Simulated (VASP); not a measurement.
Level of theory: PBEsol GGA with spin-orbit coupling, VASP's PBE PAW potentials (set 64) (plane waves; VASP).

VASP ran on this input.

KPOINTS:
```
Automatic mesh
0
Gamma
3 3 4
0 0 0
```

### POSCAR
```
Cu3Sn
1.0
  5.5067900000   0.0000000000   0.0000000000
 -2.7533950000   4.7690200000   0.0000000000
  0.0000000000   0.0000000000   4.2726900000
Cu Sn
6 2
Cartesian
 -1.4851041679   4.0129777214   3.2339947883
  4.2213152297   0.7890677421   1.0618489188
  1.2611677992   0.7723189439   1.0714240171
  1.4673392634   4.0138456830   3.1809877962
 -0.0067072702   1.4802751939   3.2255604982
  2.7754359270   3.2679661860   1.0358026006
 -0.0237397717   3.1717702836   1.0526498172
  2.8038647303   1.5678630152   3.2284872909
```

**INCAR**
```
! general
SYSTEM        = Cu3Sn
PREC          = Accurate
ENCUT         = 300
LREAL         = F
LASPH         = T

! electronic loop
EDIFF         = 1E-6
NELM          = 100
ALGO          = Normal
LMAXMIX       = 4

! smearing
ISMEAR        = -1
SIGMA         = 0.05

! functional
GGA           = PS
GGA_COMPAT    = F

! spin
MAGMOM        = 24*0.0
LSORBIT       = T
LNONCOLLINEAR = T

! ions
ISIF          = 2

! output
LWAVE         = F
LCHARG        = F
LORBIT        = 11
```

POTCAR, in this order: Cu Sn_d (PBE.64 set). Program: vasp_ncl.

The run wrote:

OUTCAR:
```
 ion  position               nearest neighbor table
   1  0.151  0.841  0.757-   6 2.53   4 2.55   5 2.57   3 2.61   6 2.63   3 2.65   7 2.69   8 2.73
                             7 2.76   8 2.79
   2  0.849  0.165  0.249-   3 2.55   5 2.56   5 2.61   4 2.62   6 2.64   4 2.65   8 2.66   7 2.70
                             8 2.70   7 2.81
   3  0.310  0.162  0.251-   2 2.55   5 2.57   6 2.59   5 2.60   1 2.61   1 2.65   7 2.72   8 2.74
                             8 2.77   7 2.79
   4  0.687  0.842  0.744-   1 2.55   5 2.58   6 2.61   6 2.62   2 2.62   2 2.65   8 2.72   7 2.73
                             7 2.74   8 2.79
   5  0.154  0.310  0.755-   2 2.56   3 2.57   1 2.57   4 2.58   3 2.60   2 2.61   7 2.70   8 2.70
                             7 2.75   8 2.81
   6  0.847  0.685  0.242-   1 2.53   3 2.59   4 2.61   4 2.62   1 2.63   2 2.64   8 2.69   7 2.71
                             8 2.77   7 2.80
   7  0.328  0.665  0.246-   1 2.69   2 2.70   5 2.70   6 2.71   3 2.72   4 2.73   4 2.74   5 2.75
                             1 2.76   3 2.79   6 2.80   2 2.81
   8  0.674  0.329  0.756-   2 2.66   6 2.69   5 2.70   2 2.70   4 2.72   1 2.73   3 2.74   3 2.77
                             6 2.77   1 2.79   4 2.79   5 2.81
  LATTYP: Found a hexagonal cell.
 ALAT       =     5.5067900000
 C/A-ratio  =     0.7758948498
 Subroutine PRICEL returns:
 Original cell was already a primitive cell.
 Subroutine GETGRP returns: Found  1 space group operations
The static configuration has the point symmetry C_1 .
The dynamic configuration has the point symmetry C_1 .
The overall configuration has the point symmetry C_1 .
 Subroutine INISYM returns: Found  1 space group operations
 Subroutine IBZKPT returns following result:
 Found     36 irreducible k-points:

 Following reciprocal coordinates:
            Coordinates               Weight
  0.000000  0.000000  0.000000      1.000000
  0.333333 -0.000000  0.000000      1.000000
 -0.333333  0.000000  0.000000      1.000000
  0.000000  0.333333  0.000000      1.000000
  0.000000 -0.333333  0.000000      1.000000
 -0.333333  0.333333  0.000000      1.000000
  0.333333 -0.333333  0.000000      1.000000
  0.333333  0.333333  0.000000      1.000000
...
```

File OSZICAR:
```
       N       E                     dE             d eps       ncg     rms          rms(c)
DAV:   1     0.915322621855E+03    0.91532E+03   -0.27100E+04  8120   0.204E+03
DAV:   2     0.135468831161E+03   -0.77985E+03   -0.75841E+03  8064   0.568E+02
DAV:   3    -0.307045580305E+02   -0.16617E+03   -0.15784E+03  8136   0.256E+02
DAV:   4    -0.410318594277E+02   -0.10327E+02   -0.10084E+02  9136   0.842E+01
DAV:   5    -0.414053247441E+02   -0.37347E+00   -0.37214E+00 11728   0.159E+01    0.218E+01
DAV:   6    -0.389760607576E+02    0.24293E+01   -0.94312E+01 10456   0.128E+02    0.137E+01
DAV:   7    -0.344263348433E+02    0.45497E+01   -0.20669E+01  9336   0.648E+01    0.257E+00
DAV:   8    -0.344871660583E+02   -0.60831E-01   -0.20466E+00 11624   0.173E+01    0.242E+00
DAV:   9    -0.344391871481E+02    0.47979E-01   -0.33076E-01 10104   0.159E+01    0.147E+00
DAV:  10    -0.344021273279E+02    0.37060E-01   -0.13601E-01 10360   0.768E+00    0.429E-01
DAV:  11    -0.344032935041E+02   -0.11662E-02   -0.38688E-02  9872   0.185E+00    0.177E-01
DAV:  12    -0.344031161222E+02    0.17738E-03   -0.28839E-03  9320   0.135E+00    0.144E-01
DAV:  13    -0.344029235954E+02    0.19253E-03   -0.61372E-04  9096   0.762E-01    0.112E-01
DAV:  14    -0.344027201123E+02    0.20348E-03   -0.37129E-04 12456   0.306E-01    0.369E-02
DAV:  15    -0.344026971561E+02    0.22956E-04   -0.14570E-04 10984   0.143E-01    0.579E-03
DAV:  16    -0.344026987792E+02   -0.16231E-05   -0.24436E-05  8312   0.764E-02    0.678E-03
DAV:  17    -0.344026988721E+02   -0.92943E-07   -0.49283E-06  7856   0.455E-02
   1 F= -.34402699E+02 E0= -.34385593E+02  d E =-.342121E-01  mag=    -0.0000    -0.0000    -0.0000
```

**OUTCAR**
```
------------------------ aborting loop because EDIFF is reached ----------------------------------------
  FORCE on cell =-STRESS in cart. coord.  units (eV):
  Direction    XX          YY          ZZ          XY          YZ          ZX
  --------------------------------------------------------------------------------------
  Total       -1.8377796     -2.0030352     -1.2100063     -0.0341394      0.0057337      0.0455839
  in kB      -26.2406727    -28.6002699    -17.2770335     -0.4874586      0.0818679      0.6508687
  external PRESSURE =     -24.0393254 kB  Pullay stress =       0.0000000 kB
  volume of cell :      112.21
      direct lattice vectors                 reciprocal lattice vectors
     5.506790000  0.000000000  0.000000000     0.181593996  0.104843343  0.000000000
    -2.753395000  4.769020000  0.000000000     0.000000000  0.209686686  0.000000000
     0.000000000  0.000000000  4.272690000     0.000000000  0.000000000  0.234044595
 POSITION                                       TOTAL-FORCE (eV/Angst)
 -----------------------------------------------------------------------------------
     -1.48510      4.01298      3.23399         0.015503      0.192781     -0.258421
      4.22132      0.78907      1.06185         0.057929     -0.401188      0.138349
      1.26117      0.77232      1.07142         0.090739     -0.157573      0.139268
      1.46734      4.01385      3.18099         0.070325     -0.039068     -0.019879
     -0.00671      1.48028      3.22556         0.207477     -0.082769     -0.176448
      2.77544      3.26797      1.03580        -0.225856      0.161030      0.254997
     -0.02374      3.17177      1.05265         0.306680      0.276513      0.216753
      2.80386      1.56786      3.22849        -0.522798      0.050274     -0.294620
 -----------------------------------------------------------------------------------
    total drift:                                0.000137     -0.002581     -0.000180
  FREE ENERGIE OF THE ION-ELECTRON SYSTEM (eV)
  ---------------------------------------------------
  free  energy   TOTEN  =       -34.4026988721 eV

  energy  without entropy=      -34.3684867681  energy(sigma->0) =      -34.38559282

 total charge

# of ion       s       p       d       tot
------------------------------------------
    1        0.420   0.382   9.192   9.994
    2        0.419   0.388   9.193  10.001
    3        0.416   0.377   9.192   9.984
    4        0.415   0.375   9.191   9.981
    5        0.420   0.386   9.193   9.999
    6        0.416   0.380   9.191   9.988
    7        1.114   1.258  10.042  12.413
    8        1.113   1.261  10.043  12.418
--------------------------------------------------
tot          4.733   4.807  75.238  84.777

 magnetization (x)

# of ion       s       p       d       tot
------------------------------------------
    1       -0.000  -0.000   0.000   0.000
    2       -0.000   0.000  -0.000  -0.000
    3       -0.000  -0.000   0.000   0.000
    4        0.000   0.000  -0.000   0.000
    5        0.000   0.000   0.000   0.000
    6       -0.000   0.000   0.000   0.000
    7       -0.000  -0.000  -0.000  -0.000
    8        0.000  -0.000  -0.000  -0.000
--------------------------------------------------
tot         -0.000  -0.000   0.000  -0.000

 magnetization (y)

# of ion       s       p       d       tot
------------------------------------------
    1        0.000   0.000  -0.000   0.000
    2        0.000   0.000  -0.000  -0.000
    3       -0.000  -0.000   0.000  -0.000
    4       -0.000   0.000  -0.000  -0.000
    5        0.000   0.000  -0.000  -0.000
    6       -0.000  -0.000  -0.000  -0.000
    7       -0.000  -0.000   0.000  -0.000
    8       -0.000  -0.000  -0.000  -0.000
--------------------------------------------------
tot         -0.000   0.000  -0.000  -0.000

 magnetization (z)

# of ion       s       p       d       tot
------------------------------------------
    1       -0.000  -0.000   0.000  -0.000
    2        0.000   0.000   0.000   0.000
    3       -0.000  -0.000   0.000   0.000
    4       -0.000  -0.000   0.000   0.000
    5       -0.000  -0.000   0.000   0.000
    6        0.000   0.000   0.000   0.000
    7       -0.000  -0.000  -0.000  -0.000
    8        0.000  -0.000  -0.000   0.000
--------------------------------------------------
tot         -0.000  -0.000   0.000   0.000

 Ion:    1  E_soc:     -0.0116344

 Ion:    2  E_soc:     -0.0115491

 Ion:    3  E_soc:     -0.0114477

 Ion:    4  E_soc:     -0.0114330

 Ion:    5  E_soc:     -0.0115889

 Ion:    6  E_soc:     -0.0115758

 Ion:    7  E_soc:     -0.1076311

 Ion:    8  E_soc:     -0.1074915
```
(Selected blocks of OUTCAR.)

At this cut-off the stress carries a Pulay error, which pulls relaxed volumes low.

The structure comes from a computed database's Cu3Sn entry; how it stands against other phases isn't given here. The cell was not relaxed at this level, atoms are displaced from their ideal sites. The k-mesh is coarse (spacing up to 0.44 per Å, 2π included), so the numbers may not be converged in it. The run is one of a series of settings (GGA_COMPAT = .FALSE., LNONCOLLINEAR = .TRUE., LSORBIT = .TRUE., MAGMOM = 0.0 0.0 0.0 0.0 0.0 0.0 0.0 0.0 0.0 0.0 0.0 0.0 0.0 0.0 0.0 0.0 0.0 0.0 0.0 0.0 0.0 0.0 0.0 0.0, program vasp_ncl against the base run), some of them coarse on purpose.
